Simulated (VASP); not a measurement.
VASP input:

**POSCAR**
```
MnSb
1.0
  1.9975565742  -3.4598695556   0.0000000000
  1.9975565742   3.4598695556   0.0000000000
  0.0000000000   0.0000000000   5.4646574176
Mn Sb
2 2
Cartesian
  0.0000000000   0.0000000000   2.7323287088
  0.0000000000   0.0000000000   0.0000000000
  1.9975565742   1.1532921584   1.3661643544
  1.9975565742  -1.1532921584   4.0984930632
```

**INCAR**
```
ALGO=Normal
EDIFF=1E-6
EDIFFG=-0.02
ENCUT=500
GGA=PE
IBRION=2
ISIF=3
ISMEAR=1
ISPIN=2
LASPH=.True.
LCHARG=.False.
LMAXMIX=4
LORBIT=10
LREAL=.False.
LWAVE=.False.
MAGMOM=2*3.2 2*-0.1
NELM=100
NSW=40
PREC=Accurate
PSTRESS=50
SIGMA=0.1
SYSTEM=MnSb
```

**KPOINTS**
```
Automatic mesh
0
Gamma
9 9 6
0 0 0
```

POTCAR, in this order: Mn_pv Sb (PBE.64 set). Program: vasp_std.

### Question
Translate this PBE calculation to the unnamed code.

### Answer
One equivalent input (not run):
Unnamed-code input:
```yaml
crystal:
  lattice:
    - [1.9975566, -3.4598696, 0.0000000]
    - [1.9975566, 3.4598696, 0.0000000]
    - [0.0000000, 0.0000000, 5.4646574]
  atoms:
    - { symbol: Mn, position: [0.0000000, 0.0000000, 0.5000000], spin: 3.2 }
    - { symbol: Mn, position: [0.0000000, 0.0000000, 0.0000000], spin: 3.2 }
    - { symbol: Sb, position: [0.3333330, 0.6666670, 0.2500000], spin: -0.1 }
    - { symbol: Sb, position: [0.6666670, 0.3333330, 0.7500000], spin: -0.1 }
kpoints:
  mp_grid: { grid: [9, 9, 6] }
hamiltonian:
  xc: pbe
  pseudopotentials: { kind: paw }
magnetization: { spin_polarized: true }
scf:
  occupations: { method: methfessel_paxton, width: 0.1 }
  max_iter: 100
relax:
  max_steps: 40
  f_tol: 0.02
  cell: { p_target: 5 }
output: { forces: true, stress: true, eigenvalues: true }
```
What does not carry over: each code has its own PAW files, so the cut-off isn't converted (ENCUT is set for VASP's; basis.ecutwfc is left out, and the unnamed code then takes the one that its files recommend); the unnamed code stops its SCF on the density residual and VASP on the energy change (EDIFF).

The compound is MnSb in the NiAs type structure. This run relaxes it under an external pressure of 5 GPa. Symmetry was kept, so distortions that lower it aren't found.
